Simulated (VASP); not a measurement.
A run of VASP 6.6.1:

INCAR

```
SYSTEM = TeWSe
PREC     = Accurate       ! precision mode
ENCUT    = 520            ! plane-wave cutoff, eV
EDIFF    = 1E-6           ! SCF threshold, eV
ISMEAR   = 0              ! smearing method
SIGMA    = 0.01           ! smearing width, eV
LREAL    = .False.        ! projectors in reciprocal space
LASPH    = .True.         ! aspherical terms in the spheres
NELM     = 100            ! most SCF steps
ALGO     = Normal         ! electronic algorithm
ISIF     = 2              ! what is computed and relaxed
LWAVE    = .False.        ! write WAVECAR
LCHARG   = .False.        ! write CHGCAR
LDIPOL   = .True.       
IDIPOL   = 3            
DIPOL    = 0.5 0.5 0.500
GGA      = PE             ! functional
IVDW     = 12             ! dispersion correction
NBANDS   = 20             ! bands
```

Contents of KPOINTS:

```
regular mesh
0
Gamma
  12 12 1
  0 0 0
```

The input POSCAR:

```
TeWSe
1.0
    3.3412187268      0.0000000000      0.0000000000
   -1.6706093634      2.8935802970      0.0000000000
    0.0000000000      0.0000000000     32.0000000000
W Se Te
1 1 1
Direct
    0.0000000000      0.0000000000      0.5033592835
    0.3333333333      0.6666666667      0.5550288404
    0.6666666667      0.3333333333      0.4416118760
```

Potentials or basis: VASP PAW PBE potentials, release 64 (W_sv, Se, Te).

Command:

```console
$ cat potpaw_PBE.64/W_sv/POTCAR potpaw_PBE.64/Se/POTCAR potpaw_PBE.64/Te/POTCAR > POTCAR
$ mpirun -np 1 vasp_std > vasp.out
```

Hardware: 1 thread of Intel(R) Xeon(R) Platinum 8259CL CPU @ 2.50GHz (Skylake/Cascade Lake) (shared host).

**Question.** Estimate the wall time of this run.

**Answer.** It took 8.1 min on 1 thread of Intel(R) Xeon(R) Platinum 8259CL CPU @ 2.50GHz (Skylake/Cascade Lake), with other jobs on the host, peak memory 0.51 GiB. Counts: scf iterations 24, k points 19.
